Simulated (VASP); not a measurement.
VASP runs on Co (a trial cell in the simple-cubic structure, space group Pm-3m) share one base input (PBE GGA, plane waves, VASP's PBE PAW potentials (set 64)) and change the settings named in each case.

**INCAR**
```
LREAL = .FALSE.   ! projection in real space or not
GGA = PE   ! PBE
ISMEAR = 1   ! Methfessel-Paxton
ISPIN = 2   ! spin-polarised
PREC = Accurate
LORBIT = 10
NELM = 100   ! most electronic steps
SIGMA = 0.1
LWAVE = .FALSE.
EDIFF = 1E-6   ! SCF stop (eV)
LMAXMIX = 4   ! l cut-off of mixed one-centre charges
SYSTEM = Co
ISIF = 2   ! forces and stress, cell fixed
MAGMOM = 3.0
LASPH = .TRUE.   ! aspherical one-centre terms
ALGO = Normal   ! blocked Davidson
ENCUT = 400   ! plane-wave cut-off (eV)
LCHARG = .FALSE.
```

**KPOINTS**
```
Automatic mesh
0
Gamma
14 14 14
0 0 0
```

File POSCAR:
```
Co
1.0
  2.3170220000   0.0000000000   0.0000000000
  0.0000000000   2.3170220000   0.0000000000
  0.0000000000   0.0000000000   2.3170220000
Co
1
direct
  0.0000000000   0.0000000000   0.0000000000
```

POTCAR, in this order: Co (PBE.64 set). Program: vasp_std.

```tsv
change	E(σ→0) (eV/atom)	pressure (GPa)	moment (μB)	−TS (eV)	irreducible k-points
base run	-6.2648	3.38	1.86	-0.0008	120
KPOINTS 3×3×3 Monkhorst-Pack mesh	-5.7669	17.69	2.41	-0.0079	4
KPOINTS 8×8×8 Monkhorst-Pack mesh	-6.2503	3.58	1.82	-0.0021	20
KPOINTS 9×9×9 Monkhorst-Pack mesh	-6.2661	3.40	1.90	-0.0005	35
KPOINTS 15×15×15 Monkhorst-Pack mesh	?	2.46	1.80	-0.0011	120
```

The pressure and moment still scatter between the densest meshes, so neither is converged with k-points here, while the energy has nearly settled.

One entry is withheld; estimate it.

- KPOINTS 15×15×15 Monkhorst-Pack mesh, E(σ→0) (eV/atom): -6.2652

Left out are runs that ran out of time, are held back, or changed the cell or the kind of run, fixed moments of cells without a moment, rows past the twelfth, gaps on odd meshes, pressures of charged cells and columns that move by less than the noise.

The structure was generated: Co was put into the simple-cubic type (Pm-3m), which need not be its known phase. The cell was not relaxed at this level. The spin order is the one that the start imposed; others were not tried in this run.
